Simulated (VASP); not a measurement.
# SnBrN (P1) in VASP: a series of runs

One crystal, SnBrN, is run at these levels: PBE; tasks: single point.

All numbers are computed with VASP 6.6.1; they aren't measurements. Logs are shortened: lines on timing, memory, paths and dates and some standing lists are left out, and cuts for length are marked.

## (1) The structure

The typed cell holds 6 atoms: a = 4.150 Å, b = 3.551 Å, c = 8.879 Å, α = 87.40°, β = 87.21°, γ = 87.91°.

The cell was built by a generator and needn't be a form met in nature.

## (2) Single point, PBE

INCAR

```
SYSTEM = SnBrN
ALGO = Normal
EDIFF = 1E-7
ENCUT = 520
GGA = PE
ISIF = 2
ISMEAR = 1
LASPH = .True.
LCHARG = .True.
LELF = .True.
LREAL = .False.
LVHAR = .True.
LWAVE = .False.
NBANDS = 35
NELM = 100
PREC = Accurate
SIGMA = 0.112
```

KPOINTS

```
k-points
0
Gamma
  4 4 2
  0 0 0
```

POSCAR

```
SnBrN
1.0
    4.1480470000      0.0742100000      0.1010260000
    0.0641940000      3.5490210000      0.0810950000
    0.2121380000      0.1968560000      8.8739060000
Br N Sn
2 2 2
Direct
    0.2447215494      0.2378088487      0.3360812761
    0.7847545622      0.7344059003      0.6475159574
    0.2402629737      0.2905395410      0.9441071259
    0.7617702515      0.7405908522      0.0345610133
    0.2384353991      0.8180470199      0.0996853361
    0.7507514350      0.2552989998      0.8763168230
```

Potentials or basis: VASP PAW PBE potentials, release 64 (Br, N, Sn_d).

Run with:

```
$ cat potpaw_PBE.64/Br/POTCAR potpaw_PBE.64/N/POTCAR potpaw_PBE.64/Sn_d/POTCAR > POTCAR
$ mpirun -np 1 vasp_std > vasp.out
```

OUTCAR:

```text
SYSTEM = SnBrN
   EDIFF = 1E-7
   ENCUT = 520
   GGA = PE
   ISIF = 2
   ISMEAR = 1
   LASPH = .True.
   LREAL = .False.
   NELM = 100
   PREC = Accurate

 ion  position               nearest neighbor table
   1  0.245  0.238  0.336-   5 2.63   5 2.87
   2  0.785  0.734  0.648-   6 2.59   6 2.80
   3  0.240  0.291  0.944-   5 2.12   6 2.16   6 2.17   5 2.38
   4  0.762  0.741  0.035-   5 2.12   5 2.23   6 2.25   6 2.28
   5  0.238  0.818  0.100-   4 2.12   3 2.12   4 2.23   3 2.38   1 2.63   1 2.87   6 3.21   6 3.23
                             6 3.48   6 3.61
   6  0.751  0.255  0.876-   3 2.16   3 2.17   4 2.25   4 2.28   2 2.59   2 2.80   5 3.21   5 3.23
                             5 3.48   5 3.61

  LATTYP: Found a triclinic cell.
 ALAT       =     4.1499406370
 B/A-ratio  =     1.2921008300
 C/A-ratio  =     2.1394580514
 COS(alpha) =     0.0075442261
 COS(beta)  =     0.0486097234
 COS(gamma) =     0.7497633790

  Lattice vectors:

 A1 = (  -4.1480470000,  -0.0742100000,  -0.1010260000)
 A2 = (  -4.0838530000,   3.4748110000,  -0.0199310000)
 A3 = (  -0.2121380000,  -0.1968560000,  -8.8739060000)

Analysis of symmetry for initial positions (statically):
=====================================================================
 Subroutine PRICEL returns:
 Original cell was already a primitive cell.

 Routine SETGRP: Setting up the symmetry group for a
 triclinic supercell.

 Subroutine GETGRP returns: Found  1 space group operations
 (whereof  1 operations were pure point group operations)
 out of a pool of  2 trial point group operations.

The static configuration has the point symmetry C_1 .

Analysis of symmetry for dynamics (positions and initial velocities):
=====================================================================
 Subroutine PRICEL returns:
 Original cell was already a primitive cell.

 Routine SETGRP: Setting up the symmetry group for a
 triclinic supercell.

 Subroutine GETGRP returns: Found  1 space group operations
 (whereof  1 operations were pure point group operations)
 out of a pool of  2 trial point group operations.

The dynamic configuration has the point symmetry C_1 .

 Subroutine INISYM returns: Found  1 space group operations
 (whereof  1 operations are pure point group operations),
 and found     1 'primitive' translations

----------------------------------------------------------------------------------------

                                     Primitive cell

  volume of cell :     130.4553

  direct lattice vectors                    reciprocal lattice vectors
     4.148047000  0.074210000  0.101026000     0.241291267 -0.004234771 -0.005674323
     0.064194000  3.549021000  0.081095000    -0.004895510  0.281996663 -0.006138696
     0.212138000  0.196856000  8.873906000    -0.002702270 -0.002528841  0.112810646

  length of vectors
     4.149940637  3.550527753  8.878623909     0.241395126  0.282105951  0.112871339

  position of ions in fractional coordinates (direct lattice)
     0.244721549  0.237808849  0.336081276
     0.784754562  0.734405900  0.647515957
     0.240262974  0.290539541  0.944107126
     0.761770252  0.740590852  0.034561013
     0.238435399  0.818047020  0.099685336
     0.750751435  0.255299000  0.876316823

  ion indices of the primitive-cell ions
   primitive index   ion index
                 1           1
                 2           2
                 3           3
                 4           4
                 5           5
                 6           6

----------------------------------------------------------------------------------------

 KPOINTS: k-points

Automatic generation of k-mesh.
 Grid dimensions read from file:
 generate k-points for:    4    4    2

 Generating k-lattice:

  Cartesian coordinates                     Fractional coordinates (reciprocal lattice)
     0.060322817 -0.001058693 -0.001418581     0.250000000  0.000000000  0.000000000
    -0.001223877  0.070499166 -0.001534674    -0.000000000  0.250000000  0.000000000
    -0.001351135 -0.001264421  0.056405323    -0.000000000  0.000000000  0.500000000

  Length of vectors
     0.060348781  0.070526488  0.056435670

  Shift w.r.t. Gamma in fractional coordinates (k-lattice)
     0.000000000  0.000000000  0.000000000

 Subroutine IBZKPT returns following result:
 ===========================================

 Found     20 irreducible k-points:

 Following reciprocal coordinates:
            Coordinates               Weight
  0.000000  0.000000  0.000000      1.000000
  0.250000 -0.000000 -0.000000      2.000000
  0.500000 -0.000000 -0.000000      1.000000
  0.000000  0.250000  0.000000      2.000000
  0.250000  0.250000  0.000000      2.000000
  0.500000  0.250000  0.000000      2.000000
[... 12 lines left out ...]
  0.250000  0.500000  0.500000      2.000000
  0.500000  0.500000  0.500000      1.000000
   k-points           NKPTS =     20   k-points in BZ     NKDIM =     20   number of bands    NBANDS=     35
   number of dos      NEDOS =    301   number of ions     NIONS =      6
   total plane-waves  NPLWV =  62720
   dimension x,y,z NGX =    32 NGY =   28 NGZ =   70
   dimension x,y,z NGXF=    64 NGYF=   56 NGZF=  140
   ions per type =               2   2   2
   NGX,Y,Z   is equivalent  to a cutoff of  12.82, 13.11, 13.11 a.u.
   NGXF,Y,Z  is equivalent  to a cutoff of  25.64, 26.22, 26.21 a.u.
 SYSTEM =  SnBrN
   PREC   = accura    normal or accurate (medium, high low for compatibility)
   ISTART =      0    job   : 0-new  1-cont  2-samecut
   ICHARG =      2    charge: 1-file 2-atom 10-const
   ISPIN  =      1    spin polarized calculation?
   LNONCOLLINEAR =      F non collinear calculations
   LSORBIT =      F    spin-orbit coupling
   LASPH  =      T    aspherical Exc in radial PAW
   ENCUT  =  520.0 eV  38.22 Ry    6.18 a.u.   7.72  6.60 16.51*2*pi/ulx,y,z
   NELM   =    100;   NELMIN=  2; NELMDL= -5     # of ELM steps
   EDIFF  = 0.1E-06   stopping-criterion for ELM
   LREAL  =      F    real-space projection
   EDIFFG = 0.1E-05   stopping-criterion for IOM
   NSW    =      0    number of steps for IOM
   IBRION =     -1    ionic relax: 0-MD 1-quasi-New 2-CG
   NFREE  =      0    steps in history (QN), initial steepest desc. (CG)
   ISIF   =      2    stress and relaxation
   ISYM   =      2    0-nonsym 1-usesym 2-fastsym
   POTIM  = 0.5000    time-step for ionic-motion
   TEBEG  =    0.0;   TEEND  =   0.0 temperature during run
   PSTRESS=    0.0 pullay stress
   NELECT =      52.0000    total number of electrons
   NUPDOWN=      -1.0000    fix difference up-down
   EMIN   =  10.00;   EMAX   =-10.00  energy-range for DOS
   EFERMI =   0.00;   METHOD = LEGACY
   ISMEAR =     1;   SIGMA  =   0.11  broadening in eV -4-tet -1-fermi 0-gaus
   EFERMI_NEDOS =   21; number of points for ismear=-14 and -15
   IALGO  =     38    algorithm
   IMIX   =      4    mixing-type and parameters
     AMIX     =   0.40;   BMIX     =  1.00
     AMIX_MAG =   1.60;   BMIX_MAG =  1.00
  volume/ion in A,a.u.               =      21.74       146.73
  Fermi-wavevector in a.u.,A,eV,Ry     =   1.204820  2.276779 19.750090  1.451591
  Thomas-Fermi vector in A             =   2.340534
   LORBIT       =      0    0 simple, 1 ext, 2 COOP (PROOUT), +10 PAW based schemes
   GGA     = PE    functional components
   LHFCALC =     F    Hartree Fock is set to
   AEXX    =    0.0000 exact exchange contribution
   IVDW    =     0    specifies the selected vdW correction
   LEPSILON=     F    determine dielectric tensor
   LRPA    =     F    only Hartree local field effects (RPA)
 non-spin polarized calculation
 Methfessel and Paxton  Order N= 1 SIGMA  =   0.11
  energy-cutoff  :      520.00
  volume of cell :      130.46
 maximum number of plane-waves:      3530
 NGX is ok and might be reduce to    32
   NGX = 15   NGY = 13   NGZ = 33

 number of electron      51.9999999 magnetization

 Free energy of the ion-electron system (eV)
  ---------------------------------------------------
  ext. energy  EPLUGINS =         0.00000000
  ---------------------------------------------------
  free energy    TOTEN  =       -27.65679017 eV

  energy without entropy =      -27.65844609  energy(sigma->0) =      -27.65734214

 E-fermi :   3.9051     XC(G=0):  -9.2564

 val. band max:        3.8374879147   @ k =   0.0000   0.0000   0.0000
 cond. band min:       4.3741734273   @ k =   0.0000   0.0000   0.0000
 fundamental gap:      0.5366855126
 Fermi energy:         3.9050893853

 k-point     1 :       0.0000    0.0000    0.0000
  band No.  band energies     occupation
      1     -17.4259      2.00000
      2     -17.3109      2.00000
      3     -17.2865      2.00000
      4     -17.2430      2.00000
      5     -17.2053      2.00000
      6     -17.1871      2.00000
[... 27 lines left out ...]
     34      10.7653      0.00000
     35      11.4341      0.00000

 k-point     2 :       0.2500   -0.0000   -0.0000
  band No.  band energies     occupation
      1     -17.3708      2.00000
      2     -17.3049      2.00000
      3     -17.2785      2.00000
      4     -17.2410      2.00000
      5     -17.2093      2.00000
      6     -17.1965      2.00000
[... 27 lines left out ...]
     34      11.3034      0.00000
     35      11.7771      0.00000

 k-point     3 :       0.5000   -0.0000   -0.0000
  band No.  band energies     occupation
      1     -17.3039      2.00000
      2     -17.2984      2.00000
      3     -17.2914      2.00000
      4     -17.2262      2.00000
      5     -17.2155      2.00000
      6     -17.1834      2.00000
[... 27 lines left out ...]
     34      11.3132      0.00000
     35      11.8706      0.00000
[... 571 lines left out ...]
 k-point    19 :       0.2500    0.5000    0.5000
  band No.  band energies     occupation
      1     -17.4405      2.00000
      2     -17.4054      2.00000
      3     -17.2347      2.00000
      4     -17.2067      2.00000
      5     -17.1882      2.00000
      6     -17.1632      2.00000
[... 27 lines left out ...]
     34      11.8509      0.00000
     35      12.2520      0.00000

 k-point    20 :       0.5000    0.5000    0.5000
  band No.  band energies     occupation
      1     -17.4338      2.00000
      2     -17.4046      2.00000
      3     -17.2309      2.00000
      4     -17.1761      2.00000
      5     -17.1512      2.00000
      6     -17.1498      2.00000
[... 27 lines left out ...]
     34      11.9564      0.00000
     35      12.5993      0.00000

------------------------ aborting loop because EDIFF is reached ----------------------------------------

  FORCE on cell =-STRESS in cart. coord.  units (eV):
  Direction    XX          YY          ZZ          XY          YZ          ZX
  --------------------------------------------------------------------------------------
  -------------------------------------------------------------------------------------
  Total       -0.3256530      3.4904555      1.1150740     -1.4196443     -1.9017616     -0.7694191
  in kB       -3.9994845     42.8677900     13.6947045    -17.4352643    -23.3563544     -9.4495675
  external PRESSURE =      17.5210033 kB  Pullay stress =       0.0000000 kB

 VOLUME and BASIS-vectors are now :
 -----------------------------------------------------------------------------
  energy-cutoff  :      520.00
  volume of cell :      130.46
      direct lattice vectors                 reciprocal lattice vectors
     4.148047000  0.074210000  0.101026000     0.241291267 -0.004234771 -0.005674323
     0.064194000  3.549021000  0.081095000    -0.004895510  0.281996663 -0.006138696
     0.212138000  0.196856000  8.873906000    -0.002702270 -0.002528841  0.112810646

 POSITION                                       TOTAL-FORCE (eV/Angst)
 -----------------------------------------------------------------------------------
      1.10168      0.92831      3.02636        -0.043787      0.139495      0.045405
      3.43971      2.79213      5.88483        -0.042780      0.311258     -0.486519
      1.21555      1.23481      8.42575         1.007923      0.095398     -0.558628
      3.21473      2.69171      0.44371        -1.489535      0.521673      0.190866
      1.06270      2.94058      0.97503         0.606343     -1.273963     -0.635064
      3.31644      1.13428      7.87290        -0.038164      0.206139      1.443941
 -----------------------------------------------------------------------------------
    total drift:                                0.001051     -0.000383      0.000389

  FREE ENERGIE OF THE ION-ELECTRON SYSTEM (eV)
  ---------------------------------------------------
  free  energy   TOTEN  =       -27.6567901696 eV

  energy  without entropy=      -27.6584460922  energy(sigma->0) =      -27.65734214
```

Run time: 2.3 min. Hardware: 1 thread of Intel Xeon Platinum 8175M at 2.50GHz (Skylake/Cascade Lake), shared host; peak memory 0.28 GiB.

Results:

```yaml
Free_energy: -27.6568 eV
Pressure: 1.8 GPa
Largest_force: 1.590 eV/Å
Band_gap_on_the_k_mesh: 0.54 eV, direct
```

Forces on the atoms (eV/Å):
```
Br  -0.044  0.139  0.045
Br  -0.043  0.311 -0.487
N    1.008  0.095 -0.559
N   -1.490  0.522  0.191
Sn   0.606 -1.274 -0.635
Sn  -0.038  0.206  1.444
```

Caveat: the k mesh is coarse (spacing up to 0.44 Å⁻¹), so the values aren't converged; spin-orbit coupling is left out, which moves the levels of the heavy elements; forces of over 1 eV/Å show positions far from the minimum, so gaps and moduli don't describe the material at rest. Expect the measured gap to be larger: semilocal functionals such as PBE lack the derivative discontinuity.

## (3) Single point, PBE

INCAR

```
SYSTEM = SnBrN
ALGO     = Normal         ! electronic algorithm
EDIFF    = 1E-7           ! SCF threshold, eV
ENCUT    = 520            ! plane-wave cutoff, eV
GGA      = PE             ! functional
ISIF     = 2              ! what is computed and relaxed
ISMEAR   = 1              ! smearing method
LASPH    = .True.         ! aspherical terms in the spheres
LCHARG   = .False.        ! write CHGCAR
LREAL    = .False.        ! projectors in reciprocal space
LWAVE    = .False.        ! write WAVECAR
NBANDS   = 35             ! bands
NELM     = 100            ! most SCF steps
PREC     = Accurate       ! precision mode
SIGMA    = 0.112          ! smearing width, eV
```

KPOINTS is that of step 2.

POSCAR

```
SnBrN
1.0
    4.1480470000      0.0742100000      0.1010260000
    0.0641940000      3.5490210000      0.0810950000
    0.2121380000      0.1968560000      8.8739060000
Br N Sn
2 2 2
Direct
    0.2429548419      0.2341831599      0.3383964357
    0.7875150409      0.7496799097      0.6429053016
    0.2301310740      0.3109312830      0.9341870204
    0.7540519117      0.7700358145      0.0401792736
    0.2425616402      0.8040629921      0.0971626789
    0.7522901150      0.2531232547      0.8795607153
```

Potentials or basis: VASP PAW PBE potentials, release 64 (Br, N, Sn_d).

Run with:

```
$ cat potpaw_PBE.64/Br/POTCAR potpaw_PBE.64/N/POTCAR potpaw_PBE.64/Sn_d/POTCAR > POTCAR
$ mpirun -np 1 vasp_std > vasp.out
```

It took 1.9 min on 1 thread of Intel Xeon Platinum 8175M at 2.50GHz (Skylake/Cascade Lake), shared host; peak memory 0.28 GiB.

The run converged. Its results:

```yaml
Free_energy: -27.7187 eV
Pressure: 0.5 GPa
Largest_force: 1.996 eV/Å
Band_gap_on_the_k_mesh: 0.65 eV, direct
```

Forces on the atoms (eV/Å):
```
Br  -0.047  0.170 -0.398
Br  -0.105  0.209  0.154
N    1.838 -0.429  0.648
N   -1.131 -0.157 -0.225
Sn   0.119 -0.491 -0.361
Sn  -0.673  0.698  0.183
```

Stress tensor (GPa, compression positive):
```
 1.02 -1.63 -1.10
-1.63  1.95 -1.72
-1.10 -1.72 -1.39
```

Levels at points of the mesh, in eV from the valence-band top:
| k point | band 23 | band 24 | band 25 | band 26 | band 27 | band 28 | band 29 | band 30 |
| --- | --- | --- | --- | --- | --- | --- | --- | --- |
| (0.00, 0.00, 0.00) | -1.23 | -1.11 | -1.00 | 0.00 | 0.65 | 2.19 | 4.79 | 5.50 |
| (0.50, 0.00, 0.00) | -1.10 | -0.92 | -0.87 | -0.76 | 2.63 | 3.05 | 5.53 | 5.58 |
| (0.00, 0.50, 0.00) | -1.84 | -1.69 | -1.23 | -1.12 | 1.94 | 2.22 | 5.44 | 5.83 |
| (0.50, 0.50, 0.00) | -1.54 | -1.36 | -0.46 | -0.24 | 2.50 | 2.68 | 4.37 | 4.63 |
| (0.00, 0.00, 0.50) | -1.39 | -1.26 | -0.92 | -0.01 | 1.51 | 2.14 | 4.11 | 5.53 |
| (0.50, 0.00, 0.50) | -1.00 | -0.97 | -0.86 | -0.76 | 2.81 | 2.90 | 5.57 | 5.62 |
| (0.00, 0.50, 0.50) | -1.37 | -1.21 | -1.14 | -1.06 | 1.95 | 2.10 | 5.15 | 5.39 |
| (0.50, 0.50, 0.50) | -1.58 | -1.49 | -0.66 | -0.40 | 2.43 | 2.64 | 4.97 | 5.24 |

Caveat: the k mesh is coarse (spacing up to 0.44 Å⁻¹), so the values aren't converged; spin-orbit coupling is left out, which moves the levels of the heavy elements; forces of over 1 eV/Å show positions far from the minimum, so gaps and moduli don't describe the material at rest.

## (4) Single point, PBE

INCAR

```
ALGO = Normal ; EDIFF = 1E-6
ENCUT = 520 ; GGA = PE
ISIF = 2 ; ISMEAR = 1
LASPH = True ; LCHARG = True
LELF = True ; LREAL = False
LVHAR = True ; LWAVE = False
NBANDS = 35 ; NELM = 100
PREC = Accurate ; SIGMA = 0.112
```

KPOINTS

```
k-points
0
Gamma
  4 4 2
```

POSCAR

```
SnBrN
1.0
    4.1480470000      0.0742100000      0.1010260000
    0.0641940000      3.5490210000      0.0810950000
    0.2121380000      0.1968560000      8.8739060000
Br N Sn
2 2 2
Direct
    0.2411630388      0.2285060969      0.3395698085
    0.7905734385      0.7632125563      0.6386859186
    0.2662384664      0.3133307853      0.9343322357
    0.7287185602      0.7900706605      0.0423986572
    0.2456827801      0.7905643979      0.0950503455
    0.7514156148      0.2525049502      0.8830214786
```

Run with:

```
$ cat potpaw_PBE.64/Br/POTCAR potpaw_PBE.64/N/POTCAR potpaw_PBE.64/Sn_d/POTCAR > POTCAR
$ mpirun -np 1 vasp_std > vasp.out
```

Wall time 1.8 min (1 thread of Intel Xeon Platinum 8175M at 2.50GHz (Skylake/Cascade Lake), shared host); peak memory 0.28 GiB.

The run converged. Its results:

```
Free energy            : -27.6153 eV
Pressure               : 0.9 GPa
Largest force          : 2.302 eV/Å
Band gap on the k mesh : 0.81 eV, direct
```

Forces in eV/Å, atoms in the order of the input:
```
Br  -0.063  0.197 -0.635
Br  -0.084  0.106  0.657
N   -1.958 -0.348  0.650
N    2.168 -0.734 -0.250
Sn  -1.432 -0.311  0.221
Sn   1.370  1.091 -0.643
```

Stress tensor (GPa, compression positive):
```
 3.33 -2.25 -1.32
-2.25  1.73 -2.02
-1.32 -2.02 -2.30
```

Levels at points of the mesh, in eV from the valence-band top:
```
           k point  band 23  band 24  band 25  band 26  band 27  band 28  band 29  band 30
(0.00, 0.00, 0.00)    -0.88    -0.82    -0.76     0.00     0.81     2.17     5.07     5.65
(0.50, 0.00, 0.00)    -0.86    -0.77    -0.62    -0.59     2.91     3.11     5.54     5.81
(0.00, 0.50, 0.00)    -1.61    -1.56    -0.92    -0.78     2.08     2.23     5.53     5.93
(0.50, 0.50, 0.00)    -1.29    -1.18    -0.42    -0.20     2.61     2.79     4.57     4.84
(0.00, 0.00, 0.50)    -1.07    -0.92    -0.58     0.00     1.68     2.15     4.34     5.72
(0.50, 0.00, 0.50)    -0.79    -0.71    -0.68    -0.56     2.78     3.25     5.59     5.85
(0.00, 0.50, 0.50)    -1.15    -0.91    -0.87    -0.79     2.11     2.13     5.25     5.45
(0.50, 0.50, 0.50)    -1.40    -1.32    -0.60    -0.37     2.55     2.78     5.13     5.47
```

Caveat: the k mesh is coarse (spacing up to 0.44 Å⁻¹), so the values aren't converged; spin-orbit coupling is left out, which moves the levels of the heavy elements; forces of over 1 eV/Å show positions far from the minimum, so gaps and moduli don't describe the material at rest.
